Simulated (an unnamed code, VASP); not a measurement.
# Cross-check of ZnO between VASP and the unnamed code

Aim: how closely do two programs agree when they are given the same cell, functional and k mesh? The cell is taken from a series of VASP runs on this material, whose earlier steps may have relaxed, scaled or displaced it; both programs get it as it stands.

Calculated with the unnamed code; plane waves, with VASP 6.6.1 beside it; relaxation of cell and atoms at LDA.

## 1. The starting structure

Symmetry: P6_3mc, No. 186, hexagonal system. The conventional cell has a = 3.196 Å, b = 3.196 Å, c = 5.165 Å, α = 90.00°, β = 90.00°, γ = 120.00°. Nearest to Zn lie 4 O at 1.95 Å. O has 4 Zn at 1.95 Å nearest. Farther neighbours and most contacts between anions are not listed.

## 2. VASP: relaxation of cell and atoms, LDA

The relaxed volume is the usual yardstick between codes: its relative difference is about their pressure difference at one cell divided by the bulk modulus.

Lines of VASP's logs that name or quote its potential files are left out.

File INCAR:

```
SYSTEM = ZnO
PREC = Accurate
ENCUT = 520
EDIFF = 1E-07
NELM = 120
ISMEAR = 0
SIGMA = 0.02
LREAL = .FALSE.
ALGO = Normal
GGA = CA
NBANDS = 44
LORBIT = 11
LWAVE = .FALSE.
LCHARG = .FALSE.
KPAR = 24
IBRION = 2
NSW = 40
ISIF = 3
EDIFFG = -0.005
POTIM = 0.4
```

File POSCAR:

```
ZnO
1.0
    3.1955361836      0.0000000000      0.0000000000
    0.0000000000      5.1652450749      0.0000000000
    0.0000000000      0.0000000000      5.5349785523
Zn O
4 4
Direct
    0.0000000000      0.0017569536      0.9999996765
    0.5000000000      0.0017569536      0.4999996765
    0.0000000000      0.5017569536      0.3333336565
    0.5000000000      0.5017569536      0.8333336565
    0.0000000000      0.3802430464      0.0000052566
    0.5000000000      0.3802430464      0.5000052566
    0.0000000000      0.8802430464      0.3333280764
    0.5000000000      0.8802430464      0.8333280764
```

File KPOINTS:

```
Automatic mesh
0
Gamma
8 5 5
0 0 0
```

Potentials, in the order of the species: Zn and O (LDA family, release 64).

The run is started by

```
mpirun -np 24 vasp_std
```

Numbers of over 12 decimals in the logs are rounded to 6 here.

Log:

```text
[banner, memory and clock lines left out]
running   24 mpi-ranks, on    1 nodes
 distrk:  each k-point on    1 cores,   24 groups
 distr:  one band on    1 cores,    1 groups

 POSCAR found type information on POSCAR ZnO
 POSCAR found :  2 types and       8 ions
|                                                                             |
|           W    W    AA    RRRRR   N    N  II  N    N   GGGG   !!!           |
|           W    W   A  A   R    R  NN   N  II  NN   N  G    G  !!!           |
|           W    W  A    A  R    R  N N  N  II  N N  N  G       !!!           |
|           W WW W  AAAAAA  RRRRR   N  N N  II  N  N N  G  GGG   !            |
|           WW  WW  A    A  R   R   N   NN  II  N   NN  G    G                |
|           W    W  A    A  R    R  N    N  II  N    N   GGGG   !!!           |
|                                                                             |
|     For optimal performance we recommend to set                             |
|       NCORE = 2 up to number-of-cores-per-socket                            |
|     NCORE specifies how many cores store one orbital (NPAR=cpu/NCORE).      |
|     This setting can greatly improve the performance of VASP for DFT.       |
|     The default, NCORE=1 might be grossly inefficient on modern             |
|     multi-core architectures or massively parallel machines. Do your        |
|     Unfortunately you need to use the default for GW and RPA                |
|     calculations (for HF NCORE is supported but not extensively tested      |
|     yet).                                                                   |
|                                                                             |

 LDA part: xc-table for (Slater(with rela. corr.)+CA(PZ))
 , standard interpolation
 POSCAR, INCAR and KPOINTS ok, starting setup
 FFT: planning ... GRIDC
 FFT: planning ... GRID_SOFT
 FFT: planning ... GRID
 WAVECAR not read
 entering main loop
       N       E                     dE             d eps       ncg     rms          rms(c)
DAV:   1     0.760292848973E+03    0.76029E+03   -0.35347E+04  3992   0.243E+03
DAV:   2     0.733950909514E+02   -0.68690E+03   -0.65796E+03  4008   0.549E+02
DAV:   3    -0.420664539450E+02   -0.11546E+03   -0.11310E+03  4196   0.208E+02
DAV:   4    -0.483949669455E+02   -0.63285E+01   -0.62813E+01  4676   0.504E+01
DAV:   5    -0.484650810539E+02   -0.70114E-01   -0.70017E-01  4420   0.563E+00    0.218E+01
DAV:   6    -0.421126045773E+02    0.63525E+01   -0.20597E+01  6372   0.715E+01    0.139E+01
DAV:   7    -0.424469024822E+02   -0.33430E+00   -0.55754E+00  4152   0.193E+01    0.816E+00
DAV:   8    -0.424606398480E+02   -0.13737E-01   -0.18857E+00  5300   0.960E+00    0.277E+00
DAV:   9    -0.423094111402E+02    0.15123E+00   -0.42854E-01  6224   0.908E+00    0.580E-01
DAV:  10    -0.423172817038E+02   -0.78706E-02   -0.13781E-01  4108   0.207E+00    0.162E-01
DAV:  11    -0.423170996793E+02    0.18202E-03   -0.39883E-03  4512   0.452E-01    0.850E-02
DAV:  12    -0.423170306979E+02    0.68981E-04   -0.34179E-04  4544   0.341E-01    0.394E-02
DAV:  13    -0.423170145217E+02    0.16176E-04   -0.20102E-04  5784   0.125E-01    0.204E-02
DAV:  14    -0.423170100956E+02    0.44261E-05   -0.23204E-05  4404   0.372E-02    0.903E-03
DAV:  15    -0.423170096143E+02    0.48133E-06   -0.21816E-06  4428   0.882E-03    0.472E-03
DAV:  16    -0.423170095198E+02    0.94564E-07   -0.46529E-08  2424   0.421E-03
   1 F= -.42317010E+02 E0= -.42317010E+02  d E =-.423170E+02
 curvature:   0.00 expect dE= 0.000E+00 dE for cont linesearch  0.000E+00
 trial: gam= 0.00000 g(F)=  0.962E-06 g(S)=  0.113E-05 ort = 0.000E+00 (trialstep = 0.100E+01)
 search vector abs. value=  0.209E-05
 reached required accuracy - stopping structural energy minimisation
```

OUTCAR, selected parts (step 2):

```text
ion  position               nearest neighbor table
   1  0.000  0.002  1.000-   7 1.95   8 1.95   8 1.95   5 1.95
   2  0.500  0.002  0.500-   8 1.95   7 1.95   7 1.95   6 1.95
   3  0.000  0.502  0.333-   5 1.95   6 1.95   6 1.95   7 1.95
   4  0.500  0.502  0.833-   6 1.95   5 1.95   5 1.95   8 1.95
   5  0.000  0.380  0.000-   3 1.95   4 1.95   4 1.95   1 1.95
   6  0.500  0.380  0.500-   4 1.95   3 1.95   3 1.95   2 1.95
   7  0.000  0.880  0.333-   1 1.95   2 1.95   2 1.95   3 1.95
   8  0.500  0.880  0.833-   2 1.95   1 1.95   1 1.95   4 1.95

  LATTYP: Found a simple orthorhombic cell.
 ALAT       =     3.1955361836
 B/A-ratio  =     1.6163938626
 C/A-ratio  =     1.7320969735

 Subroutine GETGRP returns: Found  4 space group operations
 (whereof  2 operations were pure point group operations)

The static configuration has the point symmetry C_1h.
 The point group associated with its full space group is C_2v.

 Found     45 irreducible k-points:

   k-points           NKPTS =     45   k-points in BZ     NKDIM =     45   number of bands    NBANDS=     44

   dimension x,y,z NGX =    24 NGY =   40 NGZ =   42
   dimension x,y,z NGXF=    48 NGYF=   80 NGZF=   84

   ENCUT  =  520.0 eV  38.22 Ry    6.18 a.u.   5.94  9.60 10.29*2*pi/ulx,y,z

   NELECT =      72.0000    total number of electrons

 k-points in reciprocal lattice and weights: Automatic mesh
   0.00000000  0.00000000  0.00000000       0.005
   0.12500000  0.00000000  0.00000000       0.010
   0.25000000  0.00000000  0.00000000       0.010
   0.37500000  0.00000000  0.00000000       0.010
   0.50000000  0.00000000  0.00000000       0.005
   0.00000000  0.20000000  0.00000000       0.010
   0.12500000  0.20000000  0.00000000       0.020
   0.25000000  0.20000000  0.00000000       0.020
   0.37500000  0.20000000  0.00000000       0.020
[...]
0.37500000  0.40000000  0.40000000       0.040
   0.50000000  0.40000000  0.40000000       0.020

 average (electrostatic) potential at core
       1 -36.7434       2 -36.7434       3 -36.7434       4 -36.7434       5 -74.0813
       6 -74.0813       7 -74.0813       8 -74.0813

 E-fermi :   1.3593

 k-point     1 :       0.0000    0.0000    0.0000
  band No.  band energies     occupation
    ...
     32       0.4230      2.00000
     33       0.4231      2.00000
     34       1.1727      2.00000
     35       1.2750      2.00000
     36       1.2751      2.00000
     37       2.0719      0.00000
     38       6.5394      0.00000
     39       7.1333      0.00000
     40       8.0378      0.00000
     41       8.7171      0.00000
    ...

 k-point     2 :       0.1250    0.0000    0.0000
  band No.  band energies     occupation
    ...
     32       0.1358      2.00000
     33       0.2131      2.00000
     34       0.6160      2.00000
     35       1.0906      2.00000
     36       1.1786      2.00000
     37       2.9060      0.00000
     38       7.0392      0.00000
     39       7.5609      0.00000
     40       8.4455      0.00000
     41       8.7287      0.00000
    ...

 k-point     3 :       0.2500    0.0000    0.0000
  band No.  band energies     occupation
    ...
     32      -0.5437      2.00000
     33      -0.3310      2.00000
     34      -0.0183      2.00000
     35       0.8444      2.00000
     36       0.8761      2.00000
     37       4.1845      0.00000
     38       8.1396      0.00000
     39       8.4878      0.00000
     40       8.7354      0.00000
     41       9.0578      0.00000
    ...

  Total       -0.0095899     -0.0070049     -0.0096539      0.0000000      0.0000000      0.0000000
  in kB       -0.1681798     -0.1228466     -0.1693031      0.0000000      0.0000000      0.0000000
  external PRESSURE =      -0.1534432 kB  Pullay stress =       0.0000000 kB

  energy-cutoff  :      520.00
  volume of cell :       91.36
      direct lattice vectors                 reciprocal lattice vectors
     3.195536184  0.000000000  0.000000000     0.312936529  0.000000000  0.000000000
     0.000000000  5.165245075  0.000000000     0.000000000  0.193601656  0.000000000
     0.000000000  0.000000000  5.534978552     0.000000000  0.000000000  0.180669173

 POSITION                                       TOTAL-FORCE (eV/Angst)
 -----------------------------------------------------------------------------------
      0.00000      0.00908      5.53498        -0.000000      0.001765     -0.000029
      1.59777      0.00908      2.76749        -0.000000      0.001765     -0.000029
      0.00000      2.59170      1.84499        -0.000000      0.001765      0.000029
      1.59777      2.59170      4.61248         0.000000      0.001765      0.000029
      0.00000      1.96405      0.00003        -0.000000     -0.001765      0.000023
      1.59777      1.96405      2.76752        -0.000000     -0.001765      0.000023
      0.00000      4.54667      1.84496        -0.000000     -0.001765     -0.000023
      1.59777      4.54667      4.61245        -0.000000     -0.001765     -0.000023
 -----------------------------------------------------------------------------------
    total drift:                                0.000000      0.005215      0.000023

  FREE ENERGIE OF THE ION-ELECTRON SYSTEM (eV)
  ---------------------------------------------------
  free  energy   TOTEN  =       -42.3170095198 eV

  energy  without entropy=      -42.3170095197  energy(sigma->0) =      -42.31700952

 reached required accuracy - stopping structural energy minimisation

 total charge
# of ion       s       p       d       tot
------------------------------------------
    1        0.479   0.538   9.917  10.934
    2        0.479   0.538   9.917  10.934
    3        0.479   0.538   9.917  10.934
    4        0.479   0.538   9.917  10.934
    5        1.536   3.458   0.000   4.994
    6        1.536   3.458   0.000   4.994
    7        1.536   3.458   0.000   4.994
    8        1.536   3.458   0.000   4.994
--------------------------------------------------
tot          8.061  15.986  39.667  63.714

[... 3 further parts left out ...]
```

CONTCAR:

```
ZnO
   1.00000000000000
     3.1955361835999998    0.0000000000000000    0.0000000000000000
     0.0000000000000000    5.1652450748999996    0.0000000000000000
     0.0000000000000000    0.0000000000000000    5.5349785523000001
  Zn              O
     4     4
Direct
     0.0000000000000000    0.0017569536000011    0.9999996765000034
     0.5000000000000000    0.0017569536000011    0.4999996765000034
     0.0000000000000000    0.5017569536000011    0.3333336565000025
     0.5000000000000000    0.5017569536000011    0.8333336565000025
     0.0000000000000000    0.3802430463999968    0.0000052565999979
     0.5000000000000000    0.3802430463999968    0.5000052565999979
     0.0000000000000000    0.8802430463999968    0.3333280764000008
     0.5000000000000000    0.8802430463999968    0.8333280764000008
```

The run keeps the 4 symmetry operations of its start, so it cannot find a distortion of lower symmetry.

(Part 1 of 2 ends here.)

[Lines on the potential files, build, host, timing and source positions are cut from VASP's logs without a mark.]

[Logs are printed without paths, hosts, clocks, repeated set-up lines and the standing remarks that a program may print on its own settings, such as how far it seeks lower states.]

[Hosts, paths, dates, database ids (printed as entryN), source tags and the programs' standing remarks are cut or masked in the printed files.]
